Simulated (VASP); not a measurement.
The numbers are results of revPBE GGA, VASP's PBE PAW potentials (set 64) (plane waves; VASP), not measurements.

A VASP calculation is set up with these files.

**KPOINTS**
```
Automatic mesh
0
Gamma
9 9 6
0 0 0
```

**INCAR**
```
LMAXMIX=4   ! l cut-off of mixed one-centre charges
LREAL=.FALSE.
LORBIT=10
GGA=RE   ! revPBE
EDIFF=1E-7
LASPH=.TRUE.   ! aspherical one-centre terms
ISMEAR=1
IBRION=2   ! conjugate gradients
ENCUT=520   ! plane-wave cut-off (eV)
ISIF=4
MAGMOM=2*3.2 2*-0.1
NELM=100   ! most electronic steps
SIGMA=0.1   ! width (eV)
EDIFFG=-0.01
ALGO=Normal   ! blocked Davidson
NSW=30
LWAVE=.FALSE.
LCHARG=.FALSE.
SYSTEM=MnAs
PREC=Accurate
ISPIN=2
```

### POSCAR
```
MnAs
1
    1.9031234477    -3.2963059874     0.0000000000
    1.9031234477     3.2963059874     0.0000000000
    0.0000000000     0.0000000000     5.6625617790
Mn As
2 2
Direct
  1.0000000000   0.0000000000   0.5000000000
  1.0000000000   0.0000000000   1.0000000000
  0.3333330000   0.6666670000   0.2500000000
  0.6666670000   0.3333330000   0.7500000000
```

POTCAR, in this order: Mn_pv As (PBE.64 set). Program: vasp_std.

### Question
What will the output report for the number of irreducible k-points (NKPTS), largest plane-wave count, number of space-group operations, FFT grid (NGX, NGY, NGZ)?

### Answer

| Quantity | Result |
|---|---|
| number of irreducible k-points (NKPTS) | 48 |
| largest plane-wave count | 1944 |
| number of space-group operations | 24 |
| FFT grid (NGX, NGY, NGZ) | 28 × 28 × 42 |

The compound is MnAs in the NiAs type structure. This cell is one point of a volume scan, at 1.06 of the reference volume. Symmetry was kept, so distortions that lower it aren't found.
